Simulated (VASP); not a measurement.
Here is the system:

```
CELL_PARAMETERS angstrom
      3.66050     0.00000     0.00000
      0.00000     3.66050     0.00000
      0.00000     0.00000     3.66050
ATOMIC_POSITIONS crystal
  Fe 0.00000 0.50000 0.50000
  Fe 0.50000 0.00000 0.50000
  Fe 0.50000 0.50000 0.00000
  Ge 0.00000 0.00000 0.00000
```

Level of theory: LDA (Ceperley-Alder, Perdew-Zunger), VASP's LDA PAW potentials (set 64) (plane waves; VASP). Run with 300 eV cut-off, 7×7×7 Γ-centred mesh, Gaussian smearing of 0.10 eV, potentials Fe Ge_d.

At this cut-off the stress carries a Pulay error, which pulls relaxed volumes low. Energy and stress use the plane-wave basis of the starting cell. The run has a spin-polarised start.

Q: The ions, cell shape and volume are relaxed. Predict the relaxed structure.

A: 
```
CELL_PARAMETERS angstrom
      3.53516     0.00000     0.00000
      0.00000     3.53516     0.00000
      0.00000     0.00000     3.53516
ATOMIC_POSITIONS crystal
  Fe 0.00000 0.50000 0.50000
  Fe 0.50000 0.00000 0.50000
  Fe 0.50000 0.50000 0.00000
  Ge 0.00000 0.00000 0.00000
```
Space group Pm-3m (221), at a tolerance of 0.03 Å. The cell ends with 5.74 μB, on the sites 1.91 1.91 1.91 -0.08 μB.

Q: How do energy and volume change from the first to the last step?

A: The energy (σ→0) changes by -77.2 meV/atom and the volume by -9.9 %, in 4 ionic steps.

```
step  E(σ→0) (eV)  max force (eV/Å)  pressure (GPa)  volume (Å³)
----  -----------  ----------------  --------------  -----------
1        -33.1293             0.000          -19.36        49.05
2        -33.0509             0.000           30.78        39.26
3        -33.4374             0.000            0.54        44.06
4        -33.4380             0.000            0.02        44.18
```

The structure comes from a computed database's Fe3Ge entry (Pm-3m); how it stands against other phases isn't given here. This run relaxes it. Symmetry was kept, so distortions that lower it aren't found. The run is one of a series of settings (EDIFFG = -0.01, IBRION = 2, ISIF = 3, NSW = 50 against the base run), some of them coarse on purpose.
